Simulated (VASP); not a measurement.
Calculation: LDA (Ceperley-Alder, Perdew-Zunger), VASP's LDA PAW potentials (set 64) (plane waves; VASP).

VASP ran on this input.

**POSCAR**
```
BaZrO3
1
    4.1598023441     0.0000000000     0.0000000000
    0.0000000000     4.1598023441     0.0000000000
    0.0000000000     0.0000000000     4.1598023441
Ba Zr O
1 1 3
Direct
  0.0000000000   0.0000000000   0.0000000000
  0.5000000000   0.5000000000   0.5000000000
  0.5000000000   0.0000000000   0.5000000000
  0.0000000000   0.5000000000   0.5000000000
  0.5000000000   0.5000000000   0.0000000000
```

**KPOINTS**
```
Regular mesh
0
gamma
 5 5 5
0 0 0
```

**INCAR**
```
! general
SYSTEM  =BaZrO3
PREC    =Accurate
ENCUT   =520
LREAL   =F   ! projection in real space or not
LASPH   =T   ! aspherical one-centre terms

! electronic loop
EDIFF   =1E-8
NELM    =100   ! most electronic steps
ALGO    =Normal   ! blocked Davidson
LMAXMIX =4   ! l cut-off of mixed one-centre charges

! smearing
ISMEAR  =0   ! Gaussian
SIGMA   =0.01   ! width (eV)

! output
LWAVE   =F
LCHARG  =F

! other
LEPSILON=T
```

POTCAR, in this order: Ba_sv Zr_sv O (LDA.64 set). Program: vasp_std.

The run wrote:

File OUTCAR:
```
 ion  position               nearest neighbor table
   1  0.000  0.000  0.000-   3 2.94   4 2.94   5 2.94   3 2.94   4 2.94   4 2.94   5 2.94   4 2.94
                             3 2.94   5 2.94   3 2.94   5 2.94   2 3.60   2 3.60   2 3.60   2 3.60
   2  0.500  0.500  0.500-   3 2.08   4 2.08   5 2.08   5 2.08   3 2.08   4 2.08   1 3.60   1 3.60
                             1 3.60   1 3.60   1 3.60   1 3.60   1 3.60   1 3.60
   3  0.500  0.000  0.500-   2 2.08   2 2.08   1 2.94   1 2.94   1 2.94   1 2.94
   4  0.000  0.500  0.500-   2 2.08   2 2.08   1 2.94   1 2.94   1 2.94   1 2.94
   5  0.500  0.500  0.000-   2 2.08   2 2.08   1 2.94   1 2.94   1 2.94   1 2.94
  LATTYP: Found a simple cubic cell.
 ALAT       =     4.1598023441
 Subroutine PRICEL returns:
 Original cell was already a primitive cell.
 Subroutine GETGRP returns: Found 48 space group operations
The static configuration has the point symmetry O_h .
The dynamic configuration has the point symmetry O_h .
 Subroutine INISYM returns: Found 48 space group operations
 Subroutine IBZKPT returns following result:
 Found     10 irreducible k-points:

 Following reciprocal coordinates:
            Coordinates               Weight
  0.000000  0.000000  0.000000      1.000000
  0.200000  0.000000  0.000000      6.000000
  0.400000  0.000000  0.000000      6.000000
  0.200000  0.200000  0.000000     12.000000
  0.400000  0.200000  0.000000     24.000000
  0.400000  0.400000  0.000000     12.000000
  0.200000  0.200000  0.200000      8.000000
  0.400000  0.200000  0.200000     24.000000
  0.400000  0.400000  0.200000     24.000000
  0.400000  0.400000  0.400000      8.000000
 Subroutine IBZKPT_HF returns following result:
   k-points           NKPTS =     10   k-points in BZ     NKDIM =     10   number of bands    NBANDS=     24
   number of dos      NEDOS =    301   number of ions     NIONS =      5
   total plane-waves  NPLWV =  32768
   dimension x,y,z NGX =    32 NGY =   32 NGZ =   32
   dimension x,y,z NGXF=    64 NGYF=   64 NGZF=   64
   ions per type =               1   1   3
   PREC   = accura    normal or accurate (medium, high low for compatibility)
   ISTART =      0    job   : 0-new  1-cont  2-samecut
...
```

**OSZICAR**
```
...
RMM:  12    -0.105200843308E+01   -0.84462E-06   -0.24250E-05   870   0.221E-03
RMM:  13    -0.105200906529E+01   -0.63222E-06   -0.11530E-05   832   0.141E-03
RMM:  14    -0.105200931924E+01   -0.25395E-06   -0.86407E-06   806   0.104E-03
RMM:  15    -0.105200942428E+01   -0.10503E-06   -0.56968E-06   781   0.737E-04
RMM:  16    -0.105200951748E+01   -0.93201E-07   -0.41566E-06   755   0.575E-04
RMM:  17    -0.105200954136E+01   -0.23883E-07   -0.25600E-06   720   0.465E-04
RMM:  18    -0.105200957378E+01   -0.32419E-07   -0.20971E-06   671   0.395E-04
RMM:  19    -0.105200958045E+01   -0.66648E-08   -0.11535E-06   626   0.351E-04
RMM:  20    -0.105200959022E+01   -0.97695E-08   -0.10243E-06   606   0.319E-04
RMM:  21    -0.105200959228E+01   -0.20671E-08   -0.67026E-07   588   0.299E-04
RMM:  22    -0.105200959518E+01   -0.28939E-08   -0.52196E-07   571   0.283E-04
RMM:  23    -0.105200959590E+01   -0.72069E-09   -0.29327E-07   559   0.274E-04
RMM:  24    -0.105200959688E+01   -0.98277E-09   -0.21360E-07   545   0.267E-04
RMM:  25    -0.105200959729E+01   -0.41081E-09   -0.91708E-08   547   0.263E-04
 Linear response to external field, progress :
  Direction:   1
       N       E                     dE             d eps       ncg     rms          rms(c)
RMM:   1    -0.798239624560E+00   -0.79824E+00   -0.31986E+00  1750   0.464E+00
RMM:   2    -0.820712688020E+00   -0.22473E-01   -0.11592E-01  1818   0.106E+00    0.127E+00
RMM:   3    -0.800905490581E+00    0.19807E-01   -0.44252E-02  1477   0.111E+00    0.711E-01
RMM:   4    -0.816529448014E+00   -0.15624E-01   -0.30497E-02  1516   0.103E+00    0.174E-01
RMM:   5    -0.824318420366E+00   -0.77890E-02   -0.72105E-03  1833   0.358E-01    0.412E-02
RMM:   6    -0.825490110541E+00   -0.11717E-02   -0.13288E-03  1898   0.134E-01    0.352E-02
RMM:   7    -0.826104220611E+00   -0.61411E-03   -0.72230E-04  1884   0.629E-02    0.205E-02
RMM:   8    -0.826386987916E+00   -0.28277E-03   -0.34887E-04  1856   0.365E-02    0.333E-03
RMM:   9    -0.826497634166E+00   -0.11065E-03   -0.22351E-04  1926   0.188E-02    0.125E-03
RMM:  10    -0.826542286556E+00   -0.44652E-04   -0.16723E-04  1987   0.104E-02    0.837E-04
RMM:  11    -0.826550720069E+00   -0.84335E-05   -0.10713E-04  1936   0.632E-03    0.770E-04
RMM:  12    -0.826569217026E+00   -0.18497E-04   -0.85139E-05  1902   0.440E-03    0.285E-04
RMM:  13    -0.826573847298E+00   -0.46303E-05   -0.55093E-05  1887   0.276E-03    0.104E-04
RMM:  14    -0.826574272345E+00   -0.42505E-06   -0.45200E-05  1761   0.183E-03    0.172E-04
RMM:  15    -0.826578087783E+00   -0.38154E-05   -0.28559E-05  1777   0.132E-03    0.792E-05
RMM:  16    -0.826585669767E+00   -0.75820E-05   -0.23233E-05  1699   0.109E-03    0.215E-04
RMM:  17    -0.826579396008E+00    0.62738E-05   -0.14488E-05  1689   0.850E-04    0.115E-04
RMM:  18    -0.826581441986E+00   -0.20460E-05   -0.97761E-06  1593   0.583E-04    0.518E-05
RMM:  19    -0.826581470138E+00   -0.28152E-07   -0.52144E-06  1321   0.430E-04    0.758E-05
RMM:  20    -0.826582718982E+00   -0.12488E-05   -0.29095E-06  1501   0.380E-04    0.290E-05
RMM:  21    -0.826583452145E+00   -0.73316E-06   -0.16545E-06  1298   0.315E-04    0.721E-06
 Linear response to external field, progress :
  Direction:   2
       N       E                     dE             d eps       ncg     rms          rms(c)
RMM:   1    -0.798247265310E+00   -0.79825E+00   -0.31987E+00  1751   0.464E+00
RMM:   2    -0.820693980706E+00   -0.22447E-01   -0.11566E-01  1820   0.106E+00    0.127E+00
RMM:   3    -0.800913082537E+00    0.19781E-01   -0.44337E-02  1478   0.111E+00    0.711E-01
RMM:   4    -0.816547832401E+00   -0.15635E-01   -0.30751E-02  1514   0.103E+00    0.174E-01
RMM:   5    -0.824308677469E+00   -0.77608E-02   -0.72293E-03  1835   0.359E-01    0.414E-02
RMM:   6    -0.825482847319E+00   -0.11742E-02   -0.13796E-03  1898   0.135E-01    0.354E-02
RMM:   7    -0.826103016737E+00   -0.62017E-03   -0.49865E-04  1892   0.630E-02    0.209E-02
RMM:   8    -0.826373737682E+00   -0.27072E-03   -0.19407E-04  1853   0.371E-02    0.379E-03
RMM:   9    -0.826495015604E+00   -0.12128E-03   -0.12296E-04  1934   0.191E-02    0.126E-03
RMM:  10    -0.826541219830E+00   -0.46204E-04   -0.80371E-05  1989   0.107E-02    0.884E-04
RMM:  11    -0.826549953292E+00   -0.87335E-05   -0.51152E-05  1936   0.644E-03    0.789E-04
RMM:  12    -0.826568136533E+00   -0.18183E-04   -0.33981E-05  1909   0.453E-03    0.318E-04
RMM:  13    -0.826573157920E+00   -0.50214E-05   -0.24845E-05  1886   0.285E-03    0.110E-04
RMM:  14    -0.826574534057E+00   -0.13761E-05   -0.17243E-05  1833   0.191E-03    0.152E-04
RMM:  15    -0.826579741352E+00   -0.52073E-05   -0.11782E-05  1771   0.140E-03    0.515E-05
RMM:  16    -0.826580670868E+00   -0.92952E-06   -0.84649E-06  1670   0.965E-04    0.417E-05
RMM:  17    -0.826582259269E+00   -0.15884E-05   -0.62801E-06  1652   0.724E-04    0.162E-05
RMM:  18    -0.826582720488E+00   -0.46122E-06   -0.39199E-06  1410   0.532E-04    0.124E-05
RMM:  19    -0.826583005368E+00   -0.28488E-06   -0.28145E-06  1270   0.423E-04    0.102E-05
RMM:  20    -0.826581851262E+00    0.11541E-05   -0.17820E-06  1281   0.358E-04    0.739E-05
RMM:  21    -0.826582026037E+00   -0.17477E-06   -0.13492E-06  1087   0.302E-04    0.714E-05
RMM:  22    -0.826583695172E+00   -0.16691E-05   -0.96111E-07  1406   0.303E-04    0.594E-06
 Linear response to external field, progress :
  Direction:   3
       N       E                     dE             d eps       ncg     rms          rms(c)
RMM:   1    -0.798300901969E+00   -0.79830E+00   -0.31992E+00  1741   0.463E+00
RMM:   2    -0.820693252090E+00   -0.22392E-01   -0.11585E-01  1809   0.105E+00    0.127E+00
RMM:   3    -0.800929886752E+00    0.19763E-01   -0.44151E-02  1470   0.111E+00    0.711E-01
RMM:   4    -0.816556849524E+00   -0.15627E-01   -0.30267E-02  1502   0.103E+00    0.174E-01
RMM:   5    -0.824343326013E+00   -0.77865E-02   -0.71559E-03  1809   0.356E-01    0.413E-02
RMM:   6    -0.825500518362E+00   -0.11572E-02   -0.13687E-03  1883   0.132E-01    0.352E-02
RMM:   7    -0.826123042786E+00   -0.62252E-03   -0.35628E-04  1882   0.621E-02    0.205E-02
RMM:   8    -0.826394070138E+00   -0.27103E-03   -0.20984E-04  1844   0.365E-02    0.344E-03
RMM:   9    -0.826506384748E+00   -0.11231E-03   -0.97307E-05  1914   0.184E-02    0.137E-03
RMM:  10    -0.826554792854E+00   -0.48408E-04   -0.10171E-04  1973   0.102E-02    0.881E-04
RMM:  11    -0.826563740435E+00   -0.89476E-05   -0.40949E-05  1923   0.617E-03    0.721E-04
RMM:  12    -0.826580963485E+00   -0.17223E-04   -0.30595E-05  1899   0.433E-03    0.259E-04
RMM:  13    -0.826584963738E+00   -0.40003E-05   -0.21224E-05  1845   0.269E-03    0.115E-04
RMM:  14    -0.826585675292E+00   -0.71155E-06   -0.13923E-05  1702   0.179E-03    0.213E-04
RMM:  15    -0.826579335505E+00    0.63398E-05   -0.11004E-05  1733   0.138E-03    0.582E-04
RMM:  16    -0.826589051642E+00   -0.97161E-05   -0.66401E-06  1675   0.119E-03    0.193E-04
RMM:  17    -0.826589860068E+00   -0.80843E-06   -0.57249E-06  1633   0.701E-04    0.204E-04
RMM:  18    -0.826592604970E+00   -0.27449E-05   -0.30355E-06  1649   0.577E-04    0.106E-04
RMM:  19    -0.826596679222E+00   -0.40743E-05   -0.25458E-06  1604   0.505E-04    0.890E-05
RMM:  20    -0.826597107349E+00   -0.42813E-06   -0.17153E-06  1244   0.337E-04    0.920E-05
RMM:  21    -0.826596698215E+00    0.40913E-06   -0.11933E-06  1121   0.289E-04    0.644E-05
RMM:  22    -0.826596362140E+00    0.33608E-06   -0.93825E-07  1131   0.265E-04    0.412E-05
RMM:  23    -0.826596085015E+00    0.27712E-06   -0.73933E-07  1049   0.244E-04    0.256E-05
RMM:  24    -0.826595687724E+00    0.39729E-06   -0.66656E-07  1114   0.238E-04    0.477E-06
```

**OUTCAR**
```
------------------------ aborting loop because EDIFF is reached ----------------------------------------

 HEAD OF MICROSCOPIC STATIC DIELECTRIC TENSOR (INDEPENDENT PARTICLE, excluding Hartree and local field effects)
 ------------------------------------------------------
           5.164167    -0.000000    -0.000000
           0.000000     5.164167    -0.000000
          -0.000000     0.000000     5.164167
 ------------------------------------------------------

 MACROSCOPIC STATIC DIELECTRIC TENSOR (including local field effects in DFT)
 ------------------------------------------------------
           4.961499     0.000000     0.000000
           0.000000     4.961499    -0.000000
           0.000000     0.000000     4.961499
 ------------------------------------------------------

 PIEZOELECTRIC TENSOR (including local field effects)  for field in x, y, z        (e  Angst)
          XX          YY          ZZ          XY          YZ          ZX
  --------------------------------------------------------------------------------
  x     0.00000     0.00000     0.00000     0.00000     0.00000     0.00000
  y     0.00000     0.00000     0.00000     0.00000     0.00000     0.00000
  z     0.00000     0.00000     0.00000     0.00000     0.00000     0.00000

 PIEZOELECTRIC TENSOR (including local field effects)  for field in x, y, z        (C/m^2)
          XX          YY          ZZ          XY          YZ          ZX
  --------------------------------------------------------------------------------
  x     0.00000     0.00000     0.00000     0.00000     0.00000     0.00000
  y     0.00000     0.00000     0.00000     0.00000     0.00000     0.00000
  z     0.00000     0.00000     0.00000     0.00000     0.00000     0.00000

 BORN EFFECTIVE CHARGES (including local field effects) (in |e|, cummulative output)
 ---------------------------------------------------------------------------------
 ion    1
    1     2.73900    -0.00000    -0.00000
    2     0.00000     2.73900     0.00000
    3     0.00000    -0.00000     2.73900
 ion    2
    1     6.13654    -0.00000     0.00000
    2     0.00000     6.13654    -0.00000
    3    -0.00000    -0.00000     6.13654
 ion    3
    1    -2.02165     0.00000    -0.00000
    2    -0.00000    -4.83225    -0.00000
    3    -0.00000     0.00000    -2.02165
 ion    4
    1    -4.83225    -0.00000    -0.00000
    2     0.00000    -2.02165     0.00000
    3    -0.00000     0.00000    -2.02165
 ion    5
    1    -2.02165    -0.00000     0.00000
    2    -0.00000    -2.02165    -0.00000
    3     0.00000     0.00000    -4.83225
```
(Selected blocks of OUTCAR.)

### OUTCAR
```
 val. band max:        3.5262380322   @ k =   0.4000   0.4000   0.4000

 cond. band min:       6.7504598034   @ k =   0.0000   0.0000   0.0000


 Fermi energy:         3.7128074748

 k-point     1 :       0.0000    0.0000    0.0000
  band No.  band energies     occupation
      1     -42.8870      2.00000
      2     -21.4318      2.00000
      3     -21.2579      2.00000
      4     -21.2579      2.00000
      5     -21.2579      2.00000
      6     -12.4590      2.00000
      7     -12.1745      2.00000
      8     -12.1745      2.00000
      9      -6.6080      2.00000
     10      -6.6080      2.00000
     11      -6.6080      2.00000
     12       2.2211      2.00000
     13       2.2211      2.00000
     14       2.2211      2.00000
     15       2.5988      2.00000
     16       2.5988      2.00000
     17       2.5988      2.00000
     18       3.4461      2.00000
     19       3.4461      2.00000
     20       3.4461      2.00000
     21       6.7505      0.00000
     22       6.7505      0.00000
     23       6.7505      0.00000
     24       8.1775      0.00000

 k-point     2 :       0.2000    0.0000    0.0000
  band No.  band energies     occupation
      1     -42.8856      2.00000
      2     -21.5409      2.00000
      3     -21.2551      2.00000
      4     -21.2551      2.00000
      5     -21.2214      2.00000
      6     -12.4981      2.00000
      7     -12.1649      2.00000
      8     -11.8689      2.00000
      9      -6.5817      2.00000
     10      -6.5817      2.00000
     11      -6.5189      2.00000
     12       1.5521      2.00000
     13       2.0638      2.00000
     14       2.0638      2.00000
     15       2.2516      2.00000
     16       2.2516      2.00000
     17       2.3046      2.00000
     18       2.5675      2.00000
     19       3.3356      2.00000
     20       3.3356      2.00000
     21       6.8944      0.00000
     22       7.6380      0.00000
     23       7.6380      0.00000
     24       8.8114      0.00000
...
```

Unless said otherwise, spin-orbit coupling is left out, though it shifts the bands of the heavy elements here.

The compound is BaZrO3 in the cubic perovskite structure. It was relaxed first.
